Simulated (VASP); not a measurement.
Computed with revTPSS meta-GGA, VASP's PBE PAW potentials (set 64) (plane waves; VASP).

VASP ran on this input.

File POSCAR:
```
CdS
1
    2.0700000000    -3.5853450000     0.0000000000
    2.0700000000     3.5853450000     0.0000000000
    0.0000000000     0.0000000000     6.7200000000
Cd S
2 2
Direct
  0.6666670000   0.3333330000   0.5000000000
  0.3333330000   0.6666670000   0.0000000000
  0.6666670000   0.3333330000   0.8770000000
  0.3333330000   0.6666670000   0.3770000000
```

### INCAR
```
SYSTEM = CdS
PREC = Accurate
ENCUT = 520
EDIFF = 1E-6
NELM = 100
ALGO = Normal
LREAL = .FALSE.
LASPH = .TRUE.
ISMEAR = 0
SIGMA = 0.05
METAGGA = RTPSS
LMIXTAU = .TRUE.
LMAXMIX = 4
LWAVE = .FALSE.
LCHARG = .FALSE.
IBRION = 2
ISIF = 3
NSW = 60
EDIFFG = -0.02
```

KPOINTS:
```
Automatic mesh
0
Gamma
6 6 3
0 0 0
```

POTCAR, in this order: Cd S (PBE.64 set). Program: vasp_std.

What VASP printed:

### OSZICAR
```
       N       E                     dE             d eps       ncg     rms          rms(c)
DAV:   1     0.279163769189E+03    0.27916E+03   -0.17820E+04   616   0.154E+03
DAV:   2     0.243922374013E+02   -0.25477E+03   -0.25012E+03   664   0.380E+02
DAV:   3     0.926522559710E+01   -0.15127E+02   -0.15030E+02   766   0.931E+01
DAV:   4     0.905260038743E+01   -0.21263E+00   -0.21237E+00   700   0.112E+01
DAV:   5     0.904891199297E+01   -0.36884E-02   -0.36875E-02   774   0.145E+00    0.145E+01
DAV:   6     0.165197177514E+02    0.74708E+01   -0.10146E+01   616   0.440E+01    0.964E+00
DAV:   7     0.190583885787E+02    0.25387E+01   -0.20312E+00   646   0.155E+01    0.640E+00
DAV:   8     0.155605399932E+02   -0.34978E+01   -0.85753E+00   628   0.266E+01    0.746E+00
DAV:   9     0.190198480436E+02    0.34593E+01   -0.51208E+00   616   0.216E+01    0.108E+00
DAV:  10     0.189730909094E+02   -0.46757E-01   -0.15540E-01   724   0.268E+00    0.799E-01
DAV:  11     0.188481013129E+02   -0.12499E+00   -0.16068E-02   634   0.145E+00    0.712E-01
DAV:  12     0.189559681455E+02    0.10787E+00   -0.72281E-02   622   0.171E+00    0.644E-01
DAV:  13     0.187702381922E+02   -0.18573E+00   -0.85280E-02   628   0.292E+00    0.304E-01
DAV:  14     0.187721649663E+02    0.19268E-02   -0.48627E-03   736   0.491E-01    0.280E-01
DAV:  15     0.187712151428E+02   -0.94982E-03   -0.10447E-04   700   0.854E-02    0.225E-01
DAV:  16     0.187712400044E+02    0.24862E-04   -0.42825E-06   642   0.141E-02    0.223E-01
DAV:  17     0.187715617905E+02    0.32179E-03   -0.32471E-03   628   0.525E-01    0.149E-01
DAV:  18     0.187685348126E+02   -0.30270E-02   -0.11672E-03   646   0.230E-01    0.150E-01
DAV:  19     0.187685825970E+02    0.47784E-04   -0.43945E-05   754   0.555E-02    0.157E-01
DAV:  20     0.187685863426E+02    0.37456E-05   -0.52213E-05   652   0.403E-02    0.781E-02
DAV:  21     0.187685235191E+02   -0.62824E-04   -0.72183E-05   634   0.565E-02    0.296E-02
DAV:  22     0.187685188915E+02   -0.46276E-05   -0.60785E-06   718   0.276E-02    0.276E-02
DAV:  23     0.187685225315E+02    0.36400E-05   -0.18939E-05   664   0.299E-02    0.174E-02
DAV:  24     0.187685208011E+02   -0.17304E-05   -0.79160E-06   658   0.168E-02    0.869E-03
DAV:  25     0.187685206255E+02   -0.17553E-06   -0.92324E-07   464   0.875E-03
   1 F= 0.18768521E+02 E0= 0.18768521E+02  d E =0.187685E+02
       N       E                     dE             d eps       ncg     rms          rms(c)
DAV:   1     0.181883821228E+02   -0.58014E+00   -0.14641E+01   640   0.435E+01    0.671E+00
DAV:   2     0.186930427869E+02    0.50466E+00   -0.12668E+00   658   0.149E+01    0.240E+00
DAV:   3     0.187387036862E+02    0.45661E-01   -0.16437E-01   676   0.403E+00    0.212E+00
DAV:   4     0.187693476024E+02    0.30644E-01   -0.26086E-02   616   0.125E+00    0.581E-01
DAV:   5     0.187936216078E+02    0.24274E-01   -0.26681E-02   616   0.170E+00    0.169E-01
DAV:   6     0.187524671961E+02   -0.41154E-01   -0.14228E-02   616   0.113E+00    0.116E-01
DAV:   7     0.187494605430E+02   -0.30067E-02   -0.83907E-04   670   0.269E-01    0.534E-02
DAV:   8     0.187496973557E+02    0.23681E-03   -0.24757E-04   640   0.170E-01    0.291E-02
DAV:   9     0.187494495448E+02   -0.24781E-03   -0.13648E-04   616   0.128E-01    0.124E-02
DAV:  10     0.187494311809E+02   -0.18364E-04   -0.16697E-05   694   0.472E-02    0.435E-03
DAV:  11     0.187494278320E+02   -0.33489E-05   -0.74239E-06   670   0.316E-02    0.615E-03
DAV:  12     0.187494225776E+02   -0.52544E-05   -0.38240E-06   564   0.260E-02    0.139E-03
DAV:  13     0.187494204547E+02   -0.21229E-05   -0.55627E-07   428   0.946E-03    0.157E-03
DAV:  14     0.187494205538E+02    0.99074E-07   -0.91171E-08   344   0.386E-03
   2 F= 0.18749421E+02 E0= 0.18749421E+02  d E =-.191001E-01
       N       E                     dE             d eps       ncg     rms          rms(c)
DAV:   1     0.187095164243E+02   -0.39904E-01   -0.95023E-01   646   0.108E+01    0.157E+00
DAV:   2     0.187442106633E+02    0.34694E-01   -0.92136E-02   652   0.400E+00    0.552E-01
DAV:   3     0.187467986304E+02    0.25880E-02   -0.12811E-02   646   0.107E+00    0.473E-01
DAV:   4     0.187484059219E+02    0.16073E-02   -0.13920E-03   616   0.338E-01    0.129E-01
DAV:   5     0.187487273916E+02    0.32147E-03   -0.15059E-03   616   0.418E-01    0.577E-02
DAV:   6     0.187471832135E+02   -0.15442E-02   -0.57695E-04   616   0.230E-01    0.257E-02
DAV:   7     0.187470358981E+02   -0.14732E-03   -0.50947E-05   670   0.652E-02    0.747E-03
DAV:   8     0.187470353051E+02   -0.59305E-06   -0.15113E-05   622   0.373E-02    0.594E-03
DAV:   9     0.187470282292E+02   -0.70759E-05   -0.53449E-06   532   0.246E-02    0.348E-03
DAV:  10     0.187470239116E+02   -0.43177E-05   -0.96190E-07   500   0.123E-02    0.128E-03
DAV:  11     0.187470249847E+02    0.10731E-05   -0.15148E-07   392   0.420E-03    0.558E-04
DAV:  12     0.187470236357E+02   -0.13490E-05   -0.24607E-07   356   0.476E-03    0.285E-04
DAV:  13     0.187470239020E+02    0.26632E-06   -0.23385E-08   308   0.148E-03
   3 F= 0.18747024E+02 E0= 0.18747024E+02  d E =-.214967E-01
```

**OUTCAR**
```
------------------------ aborting loop because EDIFF is reached ----------------------------------------
  FORCE on cell =-STRESS in cart. coord.  units (eV):
  Direction    XX          YY          ZZ          XY          YZ          ZX
  --------------------------------------------------------------------------------------
  Total        0.0103962      0.0103962     -0.0158546      0.0000000      0.0000000      0.0000000
  in kB        0.1613844      0.1613844     -0.2461169      0.0000000      0.0000000      0.0000000
  external PRESSURE =       0.0255506 kB  Pullay stress =       0.0000000 kB
  volume of cell :      103.21
      direct lattice vectors                 reciprocal lattice vectors
     2.093880766 -3.626707695 -0.000000000     0.238791056 -0.137866087  0.000000000
     2.093880766  3.626707695  0.000000000     0.238791056  0.137866087  0.000000000
     0.000000000  0.000000000  6.795633371     0.000000000 -0.000000000  0.147153318
  FREE ENERGIE OF THE ION-ELECTRON SYSTEM (eV)
  ---------------------------------------------------
  free  energy   TOTEN  =        18.7470239020 eV

  energy  without entropy=       18.7470239020  energy(sigma->0) =       18.74702390

 reached required accuracy - stopping structural energy minimisation
```
(Selected blocks of OUTCAR.)

### CONTCAR
```
CdS
   1.00000000000000
     2.0938807664633341   -3.6267076948968002   -0.0000000000000000
     2.0938807664633341    3.6267076948968002    0.0000000000000000
     0.0000000000000000    0.0000000000000000    6.7956333705349756
  Cd              S
     2     2
Direct
     0.6666669999999968    0.3333330000000032    0.4999445522833928
     0.3333330000000032    0.6666669999999968    0.9999445522833927
     0.6666669999999968    0.3333330000000032    0.8770554477166097
     0.3333330000000032    0.6666669999999968    0.3770554477166096
```

Energy and stress use the plane-wave basis of the starting cell.

The compound is CdS in the wurtzite structure. This run relaxes it. Symmetry was kept, so distortions that lower it aren't found. This is the first pass, from a generated starting cell.
